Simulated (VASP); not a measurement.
VASP runs on Mg$_{2}$Sn share one base input (LDA (Ceperley-Alder, Perdew-Zunger), plane waves, VASP's LDA PAW potentials (set 64)) and change the settings named in each case.

POSCAR:
```
Mg2Sn
1
    4.8280640000     0.0000000000     0.0000000000
   -4.8280640000     4.8280640000     0.0000000000
    0.0000000000     0.0000000000    27.8305000000
Mg Sn
8 4
Direct
  0.5000000000   0.0000000000   0.4089070000
  0.5000000000   0.5000000000   0.4089070000
  0.5000000000   0.5000000000   0.2874540000
  0.5000000000   0.0000000000   0.2874540000
  0.5000000000   0.0000000000   0.6518170000
  0.5000000000   0.5000000000   0.6518170000
  0.5000000000   0.5000000000   0.5303640000
  0.5000000000   0.0000000000   0.5303640000
  0.0000000000   0.0000000000   0.4696360000
  0.0000000000   0.5000000000   0.3481790000
  0.0000000000   0.0000000000   0.7125460000
  0.0000000000   0.5000000000   0.5910930000
```

### INCAR
```
! general
SYSTEM  = Mg2Sn
PREC    = Accurate
ENCUT   = 300
LREAL   = F
LASPH   = T

! electronic loop
EDIFF   = 1E-6
NELM    = 100
ALGO    = Normal
LMAXMIX = 4

! smearing
ISMEAR  = -1
SIGMA   = 0.1

! ions
ISIF    = 2

! output
LWAVE   = F
LCHARG  = F
```

### KPOINTS
```
Automatic mesh
0
Gamma
5 5 1
0 0 0
```

POTCAR, in this order: Mg Sn_d (LDA.64 set). Program: vasp_std.

```csv
change,E(σ→0) (eV/atom),−TS (eV)
base run,-2.6489,-0.2033
KPOINTS 1×1×1 Γ-centred mesh,-1.4568,-0.5616
KPOINTS 2×2×1 Γ-centred mesh,-2.4913,-0.2737
KPOINTS 3×3×1 Γ-centred mesh,-2.6223,-0.1504
KPOINTS 4×4×1 Γ-centred mesh,-2.6484,-0.1636
KPOINTS 7×7×1 Γ-centred mesh,-2.6522,-0.2022
KPOINTS 8×8×1 Γ-centred mesh,-2.6524,-0.2022
KPOINTS 9×9×1 Γ-centred mesh,-2.6528,-0.1999
KPOINTS 11×11×1 Γ-centred mesh,-2.6542,-0.1869
KPOINTS 13×13×1 Γ-centred mesh,-2.6542,-0.1873
KPOINTS 15×15×1 Γ-centred mesh,-2.6538,-0.1921
```

The smearing term −TS, given for the whole cell, doesn't move steadily with the mesh: on the coarse meshes it reflects the few k-points sampled, not the material.

Energies of different potentials or functionals have different zeros.  The cell holds a wide vacuum, so values per volume refer to the whole cell. Unless said otherwise, spin-orbit coupling is left out, though it shifts the bands of the heavy elements here.

Left out are runs that ran out of time, are held back, or changed the cell or the kind of run, fixed moments of cells without a moment, rows past the twelfth, gaps on odd meshes, pressures of charged cells and columns that move by less than the noise.

The cell is a thin (001) slab of antifluorite Mg$_{2}$Sn with vacuum, its ions held fixed. One face ends in Mg and the other in Sn, so the slab is polar, and no dipole correction is set.
